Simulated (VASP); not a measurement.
Wanted: the native input for a VASP 6.6.1 run.

* Task: single point
* Functional: PBE
* Dispersion: D3(BJ)
* Potentials or basis: VASP PAW PBE potentials, release 64 (C, Pb_d, F)
* Cutoff: 520 eV
* k mesh: 12 × 12 × 1
* Occupations: gaussian, width 0.1 eV
* Spin: no spin polarisation
* Dipole correction: yes
* Further INCAR settings: ALGO = Fast; EDIFF = 1e-06; NBANDS = 24

The structure of PbCF2 lies in POSCAR:

```
PbCF2
1.0
    3.9794541805      0.0000000000      0.0000000000
   -1.9897270903      3.4463084135      0.0000000000
    0.0000000000      0.0000000000     32.0000000000
C Pb F
1 1 2
Direct
    0.3333333333      0.6666666667      0.5099452736
    0.6666666667      0.3333333333      0.4891486056
    0.3333333333      0.6666666667      0.5532316344
    0.6666666667      0.3333333333      0.4257994864
```

The cell was built by a generator and needn't be a form met in nature.

One way to write it, as run:

INCAR

```
SYSTEM = PbCF2
PREC     = Accurate       ! precision mode
ENCUT    = 520            ! plane-wave cutoff, eV
EDIFF    = 1E-6           ! SCF threshold, eV
ISMEAR   = 0              ! smearing method
SIGMA    = 0.1            ! smearing width, eV
LREAL    = .FALSE.        ! projectors in reciprocal space
LASPH    = .TRUE.         ! aspherical terms in the spheres
NELM     = 100            ! most SCF steps
ALGO     = Fast           ! electronic algorithm
ISIF     = 2              ! what is computed and relaxed
LWAVE    = .FALSE.        ! write WAVECAR
LCHARG   = .FALSE.        ! write CHGCAR
LDIPOL   = .TRUE.       
IDIPOL   = 3            
DIPOL    = 0.5 0.5 0.495
GGA      = PE             ! functional
IVDW     = 12             ! dispersion correction
NBANDS   = 24             ! bands
```

KPOINTS

```
regular mesh
0
G
  12 12 1
  0 0 0
```

Potentials or basis: VASP PAW PBE potentials, release 64 (C, Pb_d, F).

The run is started by

```console
$ cat potpaw_PBE.64/C/POTCAR potpaw_PBE.64/Pb_d/POTCAR potpaw_PBE.64/F/POTCAR > POTCAR
$ mpirun -np 1 vasp_std > vasp.out
```

Results of the run:

```json
{"Largest force": "0.352 eV/Å", "Band gap on the k mesh": "none (metal or under the smearing width)", "Dispersion energy per atom": "-0.076 eV"}
```

It took 4.7 min on 1 thread of Intel(R) Xeon(R) Platinum 8488C (Sapphire Rapids), on a shared host, peak memory 0.62 GiB.
